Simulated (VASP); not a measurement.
VASP runs on CaI2 (space group P-3m1) share one base input (PBEsol GGA, plane waves, VASP's PBE PAW potentials (set 64)) and change the settings named in each case.

KPOINTS:
```
Automatic mesh
0
Gamma
5 5 3
0 0 0
```

**POSCAR**
```
CaI2
1
    4.5289700000     0.0000000000     0.0000000000
   -2.2644850000     3.9222030000     0.0000000000
    0.0000000000     0.0000000000     7.2098300000
Ca I
1 2
Direct
  0.0000000000   0.0000000000   0.0000000000
  0.3333330000   0.6666670000   0.2443000000
  0.6666670000   0.3333330000   0.7557000000
```

**INCAR**
```
! general
SYSTEM  = CaI2
PREC    = Accurate
ENCUT   = 300
LREAL   = .FALSE.
LASPH   = .TRUE.

! electronic loop
EDIFF   = 1E-6
NELM    = 100
ALGO    = Normal
LMAXMIX = 4

! smearing
ISMEAR  = 0
SIGMA   = 0.01

! functional
GGA     = PS

! ions
ISIF    = 2

! output
LWAVE   = .FALSE.
LCHARG  = .FALSE.
```

POTCAR, in this order: Ca_sv I (PBE.64 set). Program: vasp_std.

```json
[
 {"change": "base run", "E(σ→0) (eV/atom)": "-3.4994", "pressure (GPa)": "-0.92", "largest force (eV/Å)": "0.128"},
 {"change": "GGA removed, POTCAR Ca_sv I (LDA.64 set)", "E(σ→0) (eV/atom)": "-3.6971", "pressure (GPa)": "-2.04", "largest force (eV/Å)": "0.236"},
 {"change": "GGA_COMPAT = .FALSE., LNONCOLLINEAR = .TRUE., LSORBIT = .TRUE., MAGMOM = 0.0 0.0 0.0 0.0 0.0 0.0 0.0 0.0 0.0, program vasp_ncl", "E(σ→0) (eV/atom)": "-3.5837", "pressure (GPa)": "?", "largest force (eV/Å)": "?"},
 {"change": "KPOINTS 2×2×1 Γ-centred mesh", "E(σ→0) (eV/atom)": "-3.4004", "pressure (GPa)": "-0.25", "largest force (eV/Å)": "0.258"}
]
```

**Question.** Fill in the missing entries.

**Answer.** 
- GGA_COMPAT = .FALSE., LNONCOLLINEAR = .TRUE., LSORBIT = .TRUE., MAGMOM = 0.0 0.0 0.0 0.0 0.0 0.0 0.0 0.0 0.0, program vasp_ncl, pressure (GPa): -0.89
- GGA_COMPAT = .FALSE., LNONCOLLINEAR = .TRUE., LSORBIT = .TRUE., MAGMOM = 0.0 0.0 0.0 0.0 0.0 0.0 0.0 0.0 0.0, program vasp_ncl, largest force (eV/Å): 0.117

Energies of different potentials or functionals have different zeros.  Unless said otherwise, spin-orbit coupling is left out, though it shifts the bands of the heavy elements here. At 300 eV the pressure can carry a Pulay error.

Left out are runs that ran out of time, are held back, or changed the cell or the kind of run, fixed moments of cells without a moment, rows past the twelfth, gaps on odd meshes, pressures of charged cells and columns that move by less than the noise.

The structure comes from a computed database's CaI2 entry (P-3m1); how it stands against other phases isn't given here. The cell was not relaxed at this level, forces remain on its atoms.
